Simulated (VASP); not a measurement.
# A VASP study of CuMo (vdW-DF): structure first, properties next, part 2 of 3

What structure does CuMo take at this level, and what are its properties? The cell is invented: it takes the structure of a Materials Project entry for TaAu (space group 123 there), with all of its atoms replaced by other elements, volume scaled by an estimate. It may not be a known or stable phase. Left out of this account: 1 further run (elastic: elastic constants of a metal on too coarse a mesh).

VASP 6.6.1; vdW-DF; plane waves and PAW (Mo_sv, Cu); invented cell.

Still holding for the runs below: This run has no spin polarisation. Its electron count is odd, so without a moment it is a metal by construction. The k-mesh is coarse for a metal.

So far. Step 2 (Full relaxation (vdW-DF)): It ends with forces that vanish by symmetry and a pressure of -0.05 GPa. The relaxed cell has a = 2.613, c = 4.206 Å (conventional setting).

## 3. Second relaxation

A relaxation keeps the plane waves of the cell it began with, so it is repeated from the new cell, on a basis made for it. The mesh changes with the cell too.

Input file INCAR:

```
SYSTEM = CuMo
PREC = Accurate
ENCUT = 400
EDIFF = 1E-06
NELM = 100
ISMEAR = 1
SIGMA = 0.2
LREAL = .FALSE.
ALGO = Normal
GGA = RE
AGGAC = 0
LUSE_VDW = .TRUE.
LASPH = .TRUE.
LORBIT = 11
LWAVE = .FALSE.
LCHARG = .FALSE.
IBRION = 2
NSW = 60
ISIF = 3
EDIFFG = -0.01
```

Input file POSCAR:

```
CuMo
1.0
    2.6134184521      0.0000000000      0.0000000000
    0.0000000000      2.6134184521      0.0000000000
    0.0000000000      0.0000000000      4.2057383054
Mo Cu
1 1
Direct
    0.5000000000      0.5000000000      0.5000000000
    0.0000000000      0.0000000000      0.0000000000
```

Input file KPOINTS:

```
Automatic mesh
0
Gamma
9 9 5
0 0 0
```

Potentials, in the order of the species: Mo_sv and Cu (PBE family, release 64).

On the command line:

```console
mpirun -np 1 vasp_std
```

The program printed:

```text
[banner, memory and clock lines left out]
running    1 mpi-ranks, on    1 nodes
 distrk:  each k-point on    1 cores,    1 groups
 distr:  one band on    1 cores,    1 groups

 POSCAR found type information on POSCAR MoCu
 POSCAR found :  2 types and       2 ions
 [... a notice as in an earlier step ...]

 [... a notice as in an earlier step ...]

 LDA part: xc-table for (Slater+PW92), standard interpolation
 POSCAR, INCAR and KPOINTS ok, starting setup
 FFT: planning ... GRIDC
 FFT: planning ... GRID_SOFT
 FFT: planning ... GRID
 WAVECAR not read
 entering main loop
       N       E                     dE             d eps       ncg     rms          rms(c)
DAV:   1     0.172823392740E+03    0.17282E+03   -0.13093E+04  1640   0.180E+03
DAV:   2    -0.317820937284E+01   -0.17600E+03   -0.17361E+03  1664   0.402E+02
DAV:   3    -0.815706489763E+01   -0.49789E+01   -0.48397E+01  1808   0.733E+01
DAV:   4    -0.823076515406E+01   -0.73700E-01   -0.73485E-01  1680   0.872E+00
DAV:   5    -0.823255386557E+01   -0.17887E-02   -0.17833E-02  2008   0.127E+00    0.161E+01
DAV:   6    -0.102713914759E+02   -0.20388E+01   -0.70322E+01  1568   0.189E+02    0.120E+01
DAV:   7    -0.652313888607E+01    0.37483E+01   -0.12368E+01  1776   0.707E+01    0.322E+00
DAV:   8    -0.655919833662E+01   -0.36059E-01   -0.19261E+00  2048   0.316E+01    0.288E+00
DAV:   9    -0.653059106217E+01    0.28607E-01   -0.21746E+00  1832   0.362E+01    0.214E+00
DAV:  10    -0.644935228994E+01    0.81239E-01   -0.35896E-01  1808   0.155E+01    0.228E-01
DAV:  11    -0.645315484336E+01   -0.38026E-02   -0.17493E-02  2152   0.269E+00    0.428E-01
DAV:  12    -0.645027697024E+01    0.28779E-02   -0.15129E-02  1832   0.309E+00    0.309E-02
DAV:  13    -0.645032199495E+01   -0.45025E-04   -0.42149E-04  1440   0.152E-01    0.349E-02
DAV:  14    -0.645031442720E+01    0.75677E-05   -0.12225E-05  2064   0.764E-02    0.219E-02
DAV:  15    -0.645030892057E+01    0.55066E-05   -0.10521E-05  1848   0.714E-02    0.946E-03
DAV:  16    -0.645030777769E+01    0.11429E-05   -0.51028E-06  1480   0.510E-02    0.215E-03
DAV:  17    -0.645030774546E+01    0.32231E-07   -0.31397E-07   720   0.103E-02
   1 F= -.64503077E+01 E0= -.64498344E+01  d E =-.645031E+01
 curvature:   0.00 expect dE= 0.000E+00 dE for cont linesearch  0.000E+00
 trial: gam= 0.00000 g(F)=  0.000E+00 g(S)=  0.617E-03 ort = 0.000E+00 (trialstep = 0.100E+01)
 search vector abs. value=  0.617E-03
 bond charge predicted
       N       E                     dE             d eps       ncg     rms          rms(c)
DAV:   1    -0.646946052810E+01   -0.19153E-01   -0.40930E-01  1640   0.124E+01    0.122E+00
DAV:   2    -0.645970279967E+01    0.97577E-02   -0.17881E-01  1440   0.107E+01    0.703E-01
DAV:   3    -0.645259860634E+01    0.71042E-02   -0.99855E-02  1824   0.814E+00    0.418E-01
DAV:   4    -0.645038341926E+01    0.22152E-02   -0.77864E-03  1952   0.219E+00    0.157E-01
DAV:   5    -0.645024237720E+01    0.14104E-03   -0.48466E-04  2208   0.342E-01    0.736E-02
DAV:   6    -0.645022099667E+01    0.21381E-04   -0.53505E-05  2200   0.109E-01    0.117E-02
DAV:   7    -0.645021982896E+01    0.11677E-05   -0.12193E-05  2040   0.717E-02    0.466E-03
DAV:   8    -0.645021986881E+01   -0.39847E-07   -0.69771E-07   768   0.162E-02
   2 F= -.64502199E+01 E0= -.64497814E+01  d E =0.878766E-04
[...]
3 F= -.64504461E+01 E0= -.64499847E+01  d E =-.138321E-03
 curvature:  -0.22 expect dE=-0.344E-05 dE for cont linesearch -0.189E-05
 ZBRENT: interpolating
 opt :   0.4867  next Energy=    -6.450448 (dE=-0.140E-03)
 bond charge predicted
       N       E                     dE             d eps       ncg     rms          rms(c)
DAV:   1    -0.645048740965E+01   -0.41309E-04   -0.90148E-04  1632   0.575E-01    0.575E-02
DAV:   2    -0.645046808901E+01    0.19321E-04   -0.42192E-04  1440   0.525E-01    0.341E-02
DAV:   3    -0.645044984143E+01    0.18248E-04   -0.21877E-04  1792   0.385E-01    0.190E-02
DAV:   4    -0.645044515043E+01    0.46910E-05   -0.15631E-05  1960   0.978E-02    0.775E-03
DAV:   5    -0.645044451254E+01    0.63789E-06   -0.65384E-07   728   0.152E-02
   4 F= -.64504445E+01 E0= -.64499868E+01  d E =-.136767E-03
 curvature:  -0.20 expect dE=-0.282E-05 dE for cont linesearch -0.766E-06
 trial: gam= 0.00000 g(F)=  0.278E-64 g(S)=  0.140E-04 ort =-0.485E-04 (trialstep = 0.897E+00)
 search vector abs. value=  0.140E-04
 reached required accuracy - stopping structural energy minimisation
```

The job ended after 79 s (1 MPI rank of AMD EPYC 7R43, shared host; peak memory 0.21 GiB).

Parts of OUTCAR (step 3):

```text
  LATTYP: Found a simple tetragonal cell.
 ALAT       =     2.6134184521
 C/A-ratio  =     1.6092862213

The static configuration has the point symmetry D_4h.

 Found     45 irreducible k-points:

   k-points           NKPTS =     45   k-points in BZ     NKDIM =     45   number of bands    NBANDS=     16

   ENCUT  =  400.0 eV  29.40 Ry    5.42 a.u.   4.26  4.26  6.86*2*pi/ulx,y,z

   NELECT =      25.0000    total number of electrons

 E-fermi :   9.5761

 k-point     1 :       0.0000    0.0000    0.0000
  band No.  band energies     occupation
    ...
      8       6.7082      2.00000
      9       6.9142      2.00000
     10       6.9142      2.00000
     11       7.4456      2.00000
     12       7.8115      2.00000
     13      10.8058     -0.00000
     14      12.0914     -0.00000
     15      12.0914     -0.00000
     16      13.6316      0.00000

 k-point     2 :       0.1111    0.0000    0.0000
  band No.  band energies     occupation
    ...
      8       6.8063      2.00000
      9       6.9107      2.00000
     10       6.9420      2.00000
     11       7.3844      2.00000
     12       7.9638      2.00000
     13       9.6653      0.32210
     14      12.1132     -0.00000
     15      13.1639     -0.00000
     16      13.2879     -0.00000

Total vdW correction in eV:      3.8457206

  Total       -0.0161352     -0.0161352      0.0078085      0.0000000      0.0000000     -0.0000000
  in kB       -0.8970522     -0.8970522      0.4341218      0.0000000      0.0000000     -0.0000000
  external PRESSURE =      -0.4533275 kB  Pullay stress =       0.0000000 kB

  energy-cutoff  :      400.00
  volume of cell :       28.82
      direct lattice vectors                 reciprocal lattice vectors
     2.616087780  0.000000000 -0.000000000     0.382250171  0.000000000 -0.000000000
     0.000000000  2.616087780  0.000000000     0.000000000  0.382250171  0.000000000
     0.000000000  0.000000000  4.210783748     0.000000000  0.000000000  0.237485480

 POSITION                                       TOTAL-FORCE (eV/Angst)
 -----------------------------------------------------------------------------------
      1.30804      1.30804      2.10539        -0.000000      0.000000      0.000000
      0.00000      0.00000      0.00000         0.000000      0.000000      0.000000
 -----------------------------------------------------------------------------------
    total drift:                                0.000000     -0.000000     -0.000000

  FREE ENERGIE OF THE ION-ELECTRON SYSTEM (eV)
  ---------------------------------------------------
  free  energy   TOTEN  =        -6.4504445125 eV

  energy  without entropy=       -6.4490713026  energy(sigma->0) =       -6.44998678

Total vdW correction in eV:      3.8457073

 total charge
# of ion       s       p       d       tot
------------------------------------------
    1        2.351   6.141   4.003  12.495
    2        0.459   0.428   9.126  10.013
--------------------------------------------------
tot          2.810   6.569  13.129  22.508

[... 3 parts as in an earlier step ...]

[... 7 further parts left out ...]
```

CONTCAR:

```
CuMo
   1.00000000000000
     2.6160877795697335    0.0000000000000000   -0.0000000000000000
     0.0000000000000000    2.6160877795697335    0.0000000000000000
     0.0000000000000000    0.0000000000000000    4.2107837483026653
  Mo              Cu
     1     1
Direct
     0.5000000000000000    0.5000000000000000    0.5000000000000000
     0.0000000000000000    0.0000000000000000    0.0000000000000000
```

Step by step:

| step | energy less that of the first step (eV) | largest force (eV/Å) | pressure (GPa) | volume (Å³) |
| --- | --- | --- | --- | --- |
| 1 | 0.0000 | 0.0000 | 0.51 | 28.72 |
| 2 | 0.0001 | 0.0000 | -0.66 | 28.92 |
| 3 | -0.0001 | 0.0000 | 0.06 | 28.81 |
| 4 | -0.0001 | 0.0000 | -0.05 | 28.82 |

| conventional cell, symmetrised | before | after | change |
| --- | --- | --- | --- |
| a (Å) | 2.613 | 2.616 | +0.1 % |
| b (Å) | 2.613 | 2.616 | +0.1 % |
| c (Å) | 4.206 | 4.211 | +0.1 % |
| volume (Å³/atom) | 14.36 | 14.41 | +0.3 % |

The relaxed structure:

```
Mo Cu
1.0
     2.61609    0.00000    0.00000
     0.00000    2.61609    0.00000
     0.00000    0.00000    4.21078
Mo Cu
1 1
Direct
  0.50000 0.50000 0.50000
  0.00000 0.00000 0.00000
```

This step gave:

| Property | Result |
| --- | --- |
| irreducible k-points | 45 |
| free energy (TOTEN) | -6.450 eV |
| energy at zero smearing | -6.450 eV |
| Fermi energy | 9.576 eV |
| pressure | -0.04533 GPa |
| SCF cycles over all ionic steps | 37 |

It ends with forces that vanish by symmetry and a pressure of -0.05 GPa.

## 4. Density, ELF and potential (vdW-DF)

The relaxed cell gets a fresh self-consistent run, on a basis set for its own volume, to fix the density and to check the remaining stress.

Edit INCAR of step 3 so:

```diff
@@ -15,6 +15,5 @@
 LWAVE = .FALSE.
-LCHARG = .FALSE.
-IBRION = 2
-NSW = 60
-ISIF = 3
-EDIFFG = -0.01
+LCHARG = .TRUE.
+ISIF = 2
+LELF = .TRUE.
+LVHAR = .TRUE.
```

Input file POSCAR:

```
CuMo
1.0
    2.6160877796      0.0000000000      0.0000000000
    0.0000000000      2.6160877796      0.0000000000
    0.0000000000      0.0000000000      4.2107837483
Mo Cu
1 1
Direct
    0.5000000000      0.5000000000      0.5000000000
    0.0000000000      0.0000000000      0.0000000000
```

KPOINTS is that of step 3.

On the command line:

```console
mpirun -np 1 vasp_std
```

The program printed:

```text
[... set-up lines as in an earlier step ...]
 entering main loop
       N       E                     dE             d eps       ncg     rms          rms(c)
DAV:   1     0.182435240339E+03    0.18244E+03   -0.12929E+04  1568   0.179E+03
DAV:   2    -0.342964145120E+01   -0.18586E+03   -0.18303E+03  1704   0.408E+02
DAV:   3    -0.815958267862E+01   -0.47299E+01   -0.45963E+01  1784   0.739E+01
DAV:   4    -0.822730284700E+01   -0.67720E-01   -0.67678E-01  1616   0.834E+00
DAV:   5    -0.822905113646E+01   -0.17483E-02   -0.17483E-02  2104   0.136E+00    0.160E+01
DAV:   6    -0.102618910170E+02   -0.20328E+01   -0.70099E+01  1568   0.188E+02    0.120E+01
DAV:   7    -0.652371384939E+01    0.37382E+01   -0.12338E+01  1784   0.705E+01    0.319E+00
DAV:   8    -0.655770496874E+01   -0.33991E-01   -0.19070E+00  2048   0.314E+01    0.285E+00
DAV:   9    -0.652965649469E+01    0.28048E-01   -0.21327E+00  1832   0.358E+01    0.212E+00
DAV:  10    -0.644998130133E+01    0.79675E-01   -0.35654E-01  1808   0.154E+01    0.224E-01
DAV:  11    -0.645375734506E+01   -0.37760E-02   -0.18000E-02  2152   0.277E+00    0.425E-01
DAV:  12    -0.645092628558E+01    0.28311E-02   -0.15000E-02  1832   0.307E+00    0.311E-02
DAV:  13    -0.645096946229E+01   -0.43177E-04   -0.41400E-04  1440   0.154E-01    0.343E-02
DAV:  14    -0.645096208977E+01    0.73725E-05   -0.12649E-05  2096   0.759E-02    0.213E-02
DAV:  15    -0.645095662321E+01    0.54666E-05   -0.11204E-05  1864   0.742E-02    0.868E-03
DAV:  16    -0.645095568493E+01    0.93827E-06   -0.40628E-06  1272   0.458E-02
   1 F= -.64509557E+01 E0= -.64505001E+01  d E =-.136671E-02
```

It took 40 s on 1 MPI rank; peak memory 0.2 GiB.

From OUTCAR (step 4):

```text
  LATTYP: Found a simple tetragonal cell.
 ALAT       =     2.6160877796
 C/A-ratio  =     1.6095728061

The static configuration has the point symmetry D_4h.

 Found     45 irreducible k-points:

   ENCUT  =  400.0 eV  29.40 Ry    5.42 a.u.   4.27  4.27  6.87*2*pi/ulx,y,z

   NELECT =      25.0000    total number of electrons

 E-fermi :   9.5762

 k-point     1 :       0.0000    0.0000    0.0000
  band No.  band energies     occupation
    ...
      8       6.7085      2.00000
      9       6.9149      2.00000
     10       6.9149      2.00000
     11       7.4463      2.00000
     12       7.8118      2.00000
     13      10.8057     -0.00000
     14      12.0915     -0.00000
     15      12.0915     -0.00000
     16      13.6317      0.00000

 k-point     2 :       0.1111    0.0000    0.0000
  band No.  band energies     occupation
    ...
      8       6.8069      2.00000
      9       6.9110      2.00000
     10       6.9427      2.00000
     11       7.3851      2.00000
     12       7.9641      2.00000
     13       9.6653      0.32266
     14      12.1132     -0.00000
     15      13.1639     -0.00000
     16      13.2879     -0.00000

Total vdW correction in eV:      3.8456754

  Total       -0.0423791     -0.0423791     -0.0170573      0.0000000      0.0000000      0.0000000
  in kB       -2.3561060     -2.3561060     -0.9483173      0.0000000      0.0000000      0.0000000
  external PRESSURE =      -1.8868431 kB  Pullay stress =       0.0000000 kB

  energy-cutoff  :      400.00
  volume of cell :       28.82
      direct lattice vectors                 reciprocal lattice vectors
     2.616087780  0.000000000  0.000000000     0.382250171  0.000000000  0.000000000
     0.000000000  2.616087780  0.000000000     0.000000000  0.382250171  0.000000000
     0.000000000  0.000000000  4.210783748     0.000000000  0.000000000  0.237485480

 POSITION                                       TOTAL-FORCE (eV/Angst)
 -----------------------------------------------------------------------------------
      1.30804      1.30804      2.10539         0.000000      0.000000      0.000000
      0.00000      0.00000      0.00000         0.000000      0.000000      0.000000
 -----------------------------------------------------------------------------------
    total drift:                                0.000000     -0.000000     -0.000000

  FREE ENERGIE OF THE ION-ELECTRON SYSTEM (eV)
  ---------------------------------------------------
  free  energy   TOTEN  =        -6.4509556849 eV

  energy  without entropy=       -6.4495889789  energy(sigma->0) =       -6.45050012

Total vdW correction in eV:      3.8457304

[... 6 parts as in an earlier step ...]

[... 5 further parts left out ...]
```

This step gave:

```
SCF cycles              : 16
free energy (TOTEN)     : -6.451 eV
energy at zero smearing : -6.451 eV
pressure                : -0.1887 GPa
```

Valence electrons inside each PAW sphere by angular momentum. Sphere charges, by row:

| atom | s (e) | p (e) | d (e) | tot (e) |
| --- | --- | --- | --- | --- |
| Mo1 | 2.351 | 6.141 | 4.003 | 12.49 |
| Cu2 | 0.459 | 0.428 | 9.126 | 10.01 |

Valence density in the ac plane at fractional y = 0.000, with atoms of Cu within 0.2 Å of it. It is the smooth field of the valence electrons, not physical close to the nuclei.

Ten steps, logarithmic in the rise over the least value, from '_' (0 e/Å³) to '@' (18 e/Å³):
```
@@@@%%**--..______..--**%%@@
%%%%**==::..______..::==**%%
****==--..__________..--==**
----::....__________....::--
........______________......
____________________________
____________________________
____________......__________
__________..........________
________..............______
________......::......______
________..............______
__________..........________
____________......__________
____________________________
____________________________
........______________......
----::....__________....::--
****==--..__________..--==**
%%%%**==::..______..::==**%%
@@@@%%**--..______..--**%%@@
@@@@%%**--..______..--**%%@@
```
Columns run along a (2.6 Å), rows up along c (4.2 Å). Atoms in or near the plane, at fractional coordinates: Cu at (0.00, 0.00).

Electrostatic potential energy in the ac plane at fractional y = 0.000, with atoms of Cu within 0.2 Å of it. With pseudopotentials it is smooth inside the atoms' cores, unlike the true potential.

Ten even steps from '_' (-45 eV) to '@' (2 eV):
```
______::++%%@@@@@@%%++::____
____..--**%%@@@@@@%%**--..__
::::--++%%@@@@@@@@@@%%++--::
==++**%%@@@@@@@@@@@@@@%%**++
%%%%@@@@@@@@@@@@@@@@@@@@@@%%
@@@@@@@@@@@@@@@@@@@@@@@@@@@@
@@@@@@@@@@@@@@@@@@@@@@@@@@@@
@@@@@@@@@@@@@@@@@@@@@@@@@@@@
@@@@@@@@@@@@%%%%%%@@@@@@@@@@
@@@@@@@@@@%%%%%%%%%%@@@@@@@@
@@@@@@@@@@%%%%%%%%%%@@@@@@@@
@@@@@@@@@@%%%%%%%%%%@@@@@@@@
@@@@@@@@@@@@%%%%%%@@@@@@@@@@
@@@@@@@@@@@@@@@@@@@@@@@@@@@@
@@@@@@@@@@@@@@@@@@@@@@@@@@@@
@@@@@@@@@@@@@@@@@@@@@@@@@@@@
%%%%@@@@@@@@@@@@@@@@@@@@@@%%
==++**%%@@@@@@@@@@@@@@%%**++
::::--++%%@@@@@@@@@@%%++--::
____..--**%%@@@@@@%%**--..__
______::++%%@@@@@@%%++::____
______::==##@@@@@@##==::____
```
Columns run along a (2.6 Å; values clipped at the 3rd and 97th percentile), rows up along c (4.2 Å). Atoms in or near the plane, at fractional coordinates: Cu at (0.00, 0.00).

ELF in the ac plane at fractional y = 0.000, with atoms of Cu within 0.2 Å of it. It is the smooth field of the valence electrons, not physical close to the nuclei.

Ten even steps from '0' (0.00) to '9' (0.41):
```
00024556554200
00134456544310
12345567655432
44555688865554
55557899987555
55678998998765
88888888888888
99887888887889
99877788877789
99877788877789
99877788877789
99877788877789
99877788877789
99887888887889
88888888888888
55678998998765
55557899987555
44555688865554
12345567655432
00134456544310
00024556554200
00014545454100
```
Columns run along a (2.6 Å), rows up along c (4.2 Å). Atoms in or near the plane, at fractional coordinates: Cu at (0.00, 0.00).

In this run the pressure is -0.19 GPa, small enough to go on.

[end of part 2 of 3]

[Lines on the potential files, build, host, timing and source positions are cut from VASP's logs without a mark.]

[Logs are printed without paths, hosts, clocks, repeated set-up lines and the standing remarks that a program may print on its own settings, such as how far it seeks lower states.]

[Hosts, paths, dates, database ids (printed as entryN), source tags and the programs' standing remarks are cut or masked in the printed files.]

[A measured line is paired with the nearest computed mode of its activity, which favours agreement.]

[In band tables of VASP the shares of atoms and orbitals are scaled to a sum of 1 inside the atoms' spheres.]
